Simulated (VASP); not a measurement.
Level of theory: PBE GGA, VASP's PBE PAW potentials (set 64) (plane waves; VASP).

VASP ran on this input.

POSCAR:
```
Yb
1.0
  0.0000000000   2.7948000000   2.7948000000
  2.7948000000   0.0000000000   2.7948000000
  2.7948000000   2.7948000000   0.0000000000
Yb
1
Direct
  0.0000000000   0.0000000000   0.0000000000
```

**KPOINTS**
```
Automatic mesh
0
Gamma
10 10 10
0 0 0
```

INCAR:
```
ALGO=Normal
EDIFF=1E-6
ENCUT=400
GGA=PE
ISIF=2
ISMEAR=1
LASPH=.True.
LCHARG=.False.
LMAXMIX=6
LREAL=.False.
LWAVE=.False.
NELM=100
PREC=Accurate
SIGMA=0.1
SYSTEM=Yb
```

POTCAR, in this order: Yb_2 (PBE.64 set). Program: vasp_std.

The resulting files:

### OSZICAR
```
       N       E                     dE             d eps       ncg     rms          rms(c)
DAV:   1     0.192881290885E+01    0.19288E+01   -0.39084E+03   776   0.700E+02
DAV:   2    -0.141116070627E+01   -0.33400E+01   -0.33204E+01   944   0.434E+01
DAV:   3    -0.143656067824E+01   -0.25400E-01   -0.25151E-01  1168   0.423E+00
DAV:   4    -0.143663234275E+01   -0.71665E-04   -0.71660E-04  1024   0.168E-01
DAV:   5    -0.143663236971E+01   -0.26963E-07   -0.26829E-07  1040   0.376E-03    0.720E+00
DAV:   6    -0.144495015049E+01   -0.83178E-02   -0.13434E-03   904   0.339E-01    0.432E+00
DAV:   7    -0.144982434698E+01   -0.48742E-02   -0.29370E-03   936   0.527E-01    0.549E-02
DAV:   8    -0.144985273792E+01   -0.28391E-04   -0.73543E-05   864   0.827E-02    0.139E-02
DAV:   9    -0.144985708943E+01   -0.43515E-05   -0.68949E-06  1088   0.264E-02    0.380E-03
DAV:  10    -0.144985588224E+01    0.12072E-05   -0.31134E-06   800   0.139E-02    0.326E-03
DAV:  11    -0.144985594076E+01   -0.58523E-07   -0.95375E-08   384   0.278E-03
   1 F= -.14498559E+01 E0= -.14494148E+01  d E =-.132355E-02
```

### OUTCAR
```
------------------------ aborting loop because EDIFF is reached ----------------------------------------
  FORCE on cell =-STRESS in cart. coord.  units (eV):
  Direction    XX          YY          ZZ          XY          YZ          ZX
  --------------------------------------------------------------------------------------
  Total       -0.3057194     -0.3057194     -0.3057194     -0.0000000      0.0000000      0.0000000
  in kB      -11.2189302    -11.2189302    -11.2189302     -0.0000000      0.0000000      0.0000000
  external PRESSURE =     -11.2189302 kB  Pullay stress =       0.0000000 kB
  volume of cell :       43.66
      direct lattice vectors                 reciprocal lattice vectors
     0.000000000  2.794800000  2.794800000    -0.178903678  0.178903678  0.178903678
     2.794800000  0.000000000  2.794800000     0.178903678 -0.178903678  0.178903678
     2.794800000  2.794800000  0.000000000     0.178903678  0.178903678 -0.178903678
 POSITION                                       TOTAL-FORCE (eV/Angst)
 -----------------------------------------------------------------------------------
      0.00000      0.00000      0.00000         0.000000      0.000000     -0.000000
 -----------------------------------------------------------------------------------
    total drift:                               -0.000000     -0.000000     -0.000000
  FREE ENERGIE OF THE ION-ELECTRON SYSTEM (eV)
  ---------------------------------------------------
  free  energy   TOTEN  =        -1.4498559408 eV

  energy  without entropy=       -1.4485323861  energy(sigma->0) =       -1.44941476
```
(Selected blocks of OUTCAR.)

The 4f electrons are frozen in the core of the lanthanide potential, so the 4f levels are missing from the bands. Yb is divalent in this metal, with a full 4f shell that carries no moment.

The compound is Yb in the fcc structure. The cell was not relaxed at this level.
